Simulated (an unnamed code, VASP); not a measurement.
# CaSe in two plane-wave programs, part 2 of 3

One calculation is typed for both programs; each brings its own data sets. How far apart do they land? The cell is taken from a series of runs on this material, whose earlier steps may have relaxed, scaled, displaced or heated it; both programs get it as it stands.

VASP 6.6.1 and the unnamed code.

So far: Starting point; the unnamed code: zone-centre phonons, PBEsol.

## (3) VASP: zone-centre phonons, PBEsol

Level of this step: PBEsol; plane waves and PAW (Ca_sv, Se) (VASP).

The same cell, functional and mesh now go to VASP, with its own data sets.

Lines of VASP's logs that name or quote its potential files are left out.

INCAR reads:

```
SYSTEM = CaSe
PREC = Accurate
ENCUT = 500
EDIFF = 1E-08
NELM = 120
ISMEAR = 0
SIGMA = 0.01
LREAL = .FALSE.
ALGO = Normal
GGA = PS
NBANDS = 22
LORBIT = 11
LWAVE = .FALSE.
LCHARG = .FALSE.
ISIF = 2
IBRION = 8
LEPSILON = .TRUE.
LASPH = .TRUE.
GGA_COMPAT = .FALSE.
EFERMI = MIDGAP
NELMDL = -8
KPAR = 2
```

POSCAR reads:

```
CaSe
1.0
    2.8746987859      2.8746987859      0.0000000000
   -2.8746987859      2.8746987859      0.0000000000
    0.0000000000      0.0000000000     29.7200108800
Ca Se
2 2
Direct
    0.0000000000      0.0000000000      0.2228336630
    0.5000000000      0.5000000000      0.3141782535
    0.5000000000      0.5000000000      0.2162261319
    0.0000000000      0.0000000000      0.3207857846
```

KPOINTS reads:

```
Automatic mesh
0
Gamma
8 8 1
0 0 0
```

PAW data sets: Ca_sv and Se (PBE family, release 64).

On the command line:

```console
> mpirun -np 2 vasp_std
```

Output:

```text
[banner, memory and clock lines left out]
running    2 mpi-ranks, on    1 nodes
 distrk:  each k-point on    1 cores,    2 groups
 distr:  one band on    1 cores,    1 groups

 POSCAR found type information on POSCAR CaSe
 POSCAR found :  2 types and       4 ions
|                                                                             |
|               ----> ADVICE to this user running VASP <----                  |
|                                                                             |
|     You enforced a specific xc type in the INCAR file but a different       |
|     [... a line on the potential file left out ...]
|     I HOPE YOU KNOW WHAT YOU ARE DOING!                                     |
|                                                                             |

 LDA part: xc-table for (Slater+PW92), standard interpolation
 POSCAR, INCAR and KPOINTS ok, starting setup
 FFT: planning ... GRIDC
 FFT: planning ... GRID_SOFT
 FFT: planning ... GRID
 WAVECAR not read
 entering main loop
       N       E                     dE             d eps       ncg     rms          rms(c)
DAV:   1     0.218912494921E+03    0.21891E+03   -0.13303E+04   884   0.102E+03
DAV:   2     0.300727024206E+01   -0.21591E+03   -0.21009E+03   898   0.257E+02
DAV:   3    -0.189158657483E+02   -0.21923E+02   -0.21805E+02  1056   0.650E+01
DAV:   4    -0.202405186935E+02   -0.13247E+01   -0.13201E+01  1038   0.167E+01
DAV:   5    -0.202800567295E+02   -0.39538E-01   -0.39527E-01  1034   0.240E+00
DAV:   6    -0.202810489410E+02   -0.99221E-03   -0.99215E-03  1010   0.430E-01
DAV:   7    -0.202810787203E+02   -0.29779E-04   -0.29777E-04  1026   0.745E-02
DAV:   8    -0.202810804481E+02   -0.17278E-05   -0.17276E-05  1098   0.148E-02    0.622E+00
DAV:   9    -0.195709801093E+02    0.71010E+00   -0.10696E+00   792   0.449E+00    0.367E+00
DAV:  10    -0.193029855999E+02    0.26799E+00   -0.89485E-01   834   0.428E+00    0.972E-01
DAV:  11    -0.192832303516E+02    0.19755E-01   -0.10683E-01   938   0.182E+00    0.284E-01
DAV:  12    -0.192805787901E+02    0.26516E-02   -0.78554E-03  1032   0.481E-01    0.195E-01
DAV:  13    -0.192778090197E+02    0.27698E-02   -0.93605E-03   834   0.370E-01    0.927E-02
DAV:  14    -0.192773108052E+02    0.49821E-03   -0.38747E-03   848   0.205E-01    0.726E-02
[...]
DAV:  22    -0.192831733393E+02   -0.43477E-04   -0.26006E-06   718   0.413E-03    0.819E-04
DAV:  23    -0.192831963028E+02   -0.22963E-04   -0.96757E-07   702   0.239E-03    0.101E-03
DAV:  24    -0.192832083863E+02   -0.12084E-04   -0.37997E-07   684   0.176E-03    0.420E-04
DAV:  25    -0.192832097465E+02   -0.13602E-05   -0.20054E-08   704   0.553E-04    0.187E-04
DAV:  26    -0.192832104981E+02   -0.75159E-06   -0.32163E-09   598   0.274E-04    0.472E-05
DAV:  27    -0.192832107234E+02   -0.22528E-06   -0.79317E-11   590   0.162E-04    0.427E-05
DAV:  28    -0.192832107849E+02   -0.61513E-07    0.12758E-09   570   0.120E-04    0.858E-06
DAV:  29    -0.192832107933E+02   -0.84710E-08    0.18587E-09   594   0.538E-05
   1 F= -.19283211E+02 E0= -.19283211E+02  d E =0.000000E+00
 Linear response reoptimize wavefunctions to high precision
DAV:   1    -0.192832107974E+02   -0.40404E-08    0.19718E-09   582   0.309E-05
DAV:   2    -0.192832107974E+02   -0.60027E-10    0.20265E-09   600   0.190E-05
DAV:   3    -0.192832107974E+02    0.54570E-10    0.20242E-09   576   0.134E-05
 Linear response G [H, r] |phi>, progress :
  Direction:   1
       N       E                     dE             d eps       ncg     rms
RMM:   1    -0.124290234821E+03   -0.12429E+03    0.12647E+03  1175   0.209E+02
RMM:   2    -0.123108179192E+03    0.11821E+01   -0.98444E+01  1192   0.376E+01
RMM:   3    -0.125797682905E+03   -0.26895E+01   -0.20830E+01  1564   0.130E+01
RMM:   4    -0.126422174899E+03   -0.62449E+00   -0.60163E+00  1631   0.510E+00
RMM:   5    -0.126574506026E+03   -0.15233E+00   -0.13444E+00  1636   0.228E+00
RMM:   6    -0.126598926964E+03   -0.24421E-01   -0.31596E-01  1689   0.104E+00
RMM:   7    -0.126602007399E+03   -0.30804E-02   -0.57680E-02  1693   0.456E-01
RMM:   8    -0.126602829761E+03   -0.82236E-03   -0.13393E-02  1713   0.220E-01
[...]
RMM:  14    -0.320504050643E+00   -0.11089E-03   -0.70610E-04  1588   0.992E-03    0.105E-03
RMM:  15    -0.320446990035E+00    0.57061E-04   -0.28774E-04  1520   0.651E-03    0.602E-04
RMM:  16    -0.320435179534E+00    0.11811E-04   -0.62217E-04  1570   0.384E-03    0.386E-04
RMM:  17    -0.320374344477E+00    0.60835E-04   -0.17918E-04  1628   0.225E-03    0.344E-04
RMM:  18    -0.320366392415E+00    0.79521E-05   -0.25595E-04  1577   0.156E-03    0.102E-04
RMM:  19    -0.320349515665E+00    0.16877E-04   -0.25154E-04  1656   0.944E-04    0.544E-05
RMM:  20    -0.320344947542E+00    0.45681E-05   -0.24847E-04  1616   0.587E-04    0.402E-05
RMM:  21    -0.320334174490E+00    0.10773E-04   -0.21491E-05  1579   0.352E-04    0.205E-05
RMM:  22    -0.320330834041E+00    0.33404E-05   -0.46989E-05  1355   0.262E-04    0.208E-05
RMM:  23    -0.320327573374E+00    0.32607E-05   -0.37497E-05  1111   0.173E-04    0.178E-05
RMM:  24    -0.320325991603E+00    0.15818E-05   -0.19196E-05  1147   0.149E-04    0.121E-05
RMM:  25    -0.320325203589E+00    0.78801E-06   -0.16181E-05   965   0.119E-04    0.491E-06
[...]
force on displaced ion       1 direction 1 :  -4.418   0.000   0.001
 Born effective charge ion    1 direction 1 :   2.517   0.000   0.000
 Linear response progress:
  Degree of freedom:   2/  4
       N       E                     dE             d eps       ncg     rms          rms(c)
RMM:   1    -0.491864307483E+00   -0.49186E+00    0.10188E+00   755   0.103E+01
RMM:   2    -0.451951498345E+00    0.39913E-01   -0.11171E-01  1072   0.204E+00    0.187E-01
RMM:   3    -0.453376670494E+00   -0.14252E-02   -0.18930E-02  1262   0.626E-01    0.139E-01
RMM:   4    -0.454168711796E+00   -0.79204E-03   -0.36215E-03  1462   0.275E-01    0.522E-02
RMM:   5    -0.454320564840E+00   -0.15185E-03   -0.10705E-03  1541   0.111E-01    0.234E-02
RMM:   6    -0.454287563485E+00    0.33001E-04   -0.13407E-04  1596   0.462E-02    0.447E-03
RMM:   7    -0.454251390073E+00    0.36173E-04   -0.63689E-05  1590   0.236E-02    0.581E-03
RMM:   8    -0.454214618408E+00    0.36772E-04   -0.88105E-06  1622   0.117E-02    0.123E-03
RMM:   9    -0.454207356971E+00    0.72614E-05   -0.53001E-06  1686   0.626E-03    0.636E-04
RMM:  10    -0.454202993213E+00    0.43638E-05   -0.23210E-06  1591   0.384E-03    0.490E-04
RMM:  11    -0.454197367336E+00    0.56259E-05   -0.21831E-06  1617   0.298E-03    0.112E-03
RMM:  12    -0.454203614061E+00   -0.62467E-05    0.20138E-07  1602   0.250E-03    0.364E-04
RMM:  13    -0.454201920822E+00    0.16932E-05   -0.11158E-06  1660   0.159E-03    0.137E-04
RMM:  14    -0.454202579147E+00   -0.65833E-06   -0.36454E-07  1609   0.131E-03    0.294E-04
[...]
RMM:  18    -0.454200928258E+00    0.23210E-07   -0.88637E-07  1678   0.583E-04    0.222E-05
RMM:  19    -0.454200963898E+00   -0.35641E-07   -0.12047E-07  1667   0.501E-04    0.201E-05
RMM:  20    -0.454200925035E+00    0.38864E-07   -0.43622E-07  1687   0.437E-04    0.311E-05
RMM:  21    -0.454201044147E+00   -0.11911E-06   -0.98490E-08  1517   0.405E-04    0.188E-05
RMM:  22    -0.454201081546E+00   -0.37400E-07    0.47264E-07  1588   0.359E-04    0.147E-05
RMM:  23    -0.454201121299E+00   -0.39753E-07   -0.34724E-07  1668   0.315E-04    0.147E-05
RMM:  24    -0.454201108890E+00    0.12409E-07    0.38078E-07  1626   0.285E-04    0.142E-05
RMM:  25    -0.454201123385E+00   -0.14496E-07   -0.33308E-07  1688   0.258E-04    0.156E-05
 first order change of Fermi-energy  -0.11489E+01
 force on displaced ion       1 direction 3 :  -0.000  -0.000  -4.152
 Born effective charge ion    1 direction 3 :   0.000   0.000   0.464
 Linear response progress:
  Degree of freedom:   3/  4
       N       E                     dE             d eps       ncg     rms          rms(c)
RMM:   1    -0.909344626676E-01   -0.90934E-01    0.16581E-02  2081   0.111E+00
RMM:   2    -0.850070591299E-01    0.59274E-02   -0.78669E-03  1913   0.315E-01    0.711E-02
RMM:   3    -0.854527458060E-01   -0.44569E-03   -0.14795E-03  1835   0.121E-01    0.421E-02
RMM:   4    -0.859582215584E-01   -0.50548E-03   -0.45589E-04  1823   0.752E-02    0.125E-02
RMM:   5    -0.859167325355E-01    0.41489E-04   -0.12864E-04  1915   0.318E-02    0.934E-03
RMM:   6    -0.859428474814E-01   -0.26115E-04   -0.22683E-05  2082   0.127E-02    0.444E-03
RMM:   7    -0.859892665045E-01   -0.46419E-04   -0.69294E-06  1904   0.781E-03    0.189E-03
RMM:   8    -0.859892140976E-01    0.52407E-07   -0.22574E-05  2183   0.337E-03    0.777E-04
RMM:   9    -0.859935261850E-01   -0.43121E-05    0.43636E-06  2178   0.140E-03    0.358E-04
RMM:  10    -0.859938015372E-01   -0.27535E-06   -0.27771E-07  2312   0.629E-04    0.425E-05
RMM:  11    -0.859942705935E-01   -0.46906E-06    0.35383E-06  2393   0.273E-04    0.509E-05
RMM:  12    -0.859940558947E-01    0.21470E-06    0.57181E-07  2308   0.131E-04    0.459E-06
RMM:  13    -0.859940519066E-01    0.39881E-08   -0.23272E-07  2460   0.695E-05    0.512E-06
RMM:  14    -0.859940481006E-01    0.38060E-08   -0.20016E-07  2363   0.409E-05    0.184E-06
RMM:  15    -0.859940533413E-01   -0.52407E-08   -0.12055E-07  2345   0.312E-05    0.165E-06
RMM:  16    -0.859940559325E-01   -0.25912E-08    0.26978E-08  2196   0.267E-05    0.514E-07
 first order change of Fermi-energy  -0.13054E-03
 force on displaced ion       3 direction 1 :  -4.353   0.000  -0.001
 Born effective charge ion    3 direction 1 :  -2.536   0.000   0.000
 Linear response progress:
  Degree of freedom:   4/  4
       N       E                     dE             d eps       ncg     rms          rms(c)
RMM:   1    -0.112902394430E+00   -0.11290E+00    0.29858E-02  1363   0.105E+00
RMM:   2    -0.107989964948E+00    0.49124E-02   -0.67882E-03  1266   0.307E-01    0.587E-02
RMM:   3    -0.108093960960E+00   -0.10400E-03   -0.10090E-03  1251   0.113E-01    0.286E-02
RMM:   4    -0.108184102460E+00   -0.90142E-04   -0.43143E-04  1339   0.652E-02    0.148E-02
RMM:   5    -0.108117838992E+00    0.66263E-04   -0.14394E-04  1368   0.324E-02    0.869E-03
RMM:   6    -0.108109715754E+00    0.81232E-05   -0.27058E-05  1582   0.152E-02    0.361E-03
RMM:   7    -0.108113370979E+00   -0.36552E-05   -0.10516E-05  1532   0.809E-03    0.237E-03
RMM:   8    -0.108102165321E+00    0.11206E-04   -0.23874E-07  1563   0.441E-03    0.689E-04
RMM:   9    -0.108096115042E+00    0.60503E-05    0.86975E-06  1480   0.260E-03    0.457E-04
RMM:  10    -0.108095017704E+00    0.10973E-05    0.79186E-06  1697   0.130E-03    0.268E-04
RMM:  11    -0.108092457009E+00    0.25607E-05    0.48448E-06  1410   0.978E-04    0.139E-04
RMM:  12    -0.108092250146E+00    0.20686E-06    0.59877E-06  1620   0.630E-04    0.112E-04
RMM:  13    -0.108092039212E+00    0.21093E-06    0.17281E-08  1554   0.490E-04    0.541E-05
RMM:  14    -0.108092110080E+00   -0.70869E-07    0.18012E-06  1696   0.287E-04    0.294E-05
RMM:  15    -0.108092065810E+00    0.44270E-07    0.14214E-06  1577   0.211E-04    0.156E-05
RMM:  16    -0.108092033146E+00    0.32665E-07    0.60775E-07  1617   0.138E-04    0.770E-06
RMM:  17    -0.108092002428E+00    0.30718E-07    0.44382E-07  1609   0.872E-05    0.581E-06
RMM:  18    -0.108091986807E+00    0.15621E-07    0.20816E-07  1541   0.672E-05    0.305E-06
RMM:  19    -0.108091997227E+00   -0.10421E-07    0.19733E-07  1583   0.517E-05    0.223E-06
RMM:  20    -0.108091999398E+00   -0.21708E-08   -0.76850E-08  1499   0.450E-05    0.878E-07
 first order change of Fermi-energy   0.82122E+00
 force on displaced ion       3 direction 3 :  -0.000   0.000  -3.969
 Born effective charge ion    3 direction 3 :   0.000   0.000  -0.464
 Born effective charges drift removed
 Linear response finished
```

(Part 2 of 3 ends here.)

[Lines on the potential files, build, host, timing and source positions are cut from VASP's logs without a mark.]

[Logs are printed without paths, hosts, clocks, repeated set-up lines and the standing remarks that a program may print on its own settings, such as how far it seeks lower states.]

[Hosts, paths, dates, database ids (printed as entryN), source tags and the programs' standing remarks are cut or masked in the printed files.]

[VASP runs that did not converge can be left out without a line of their own.]
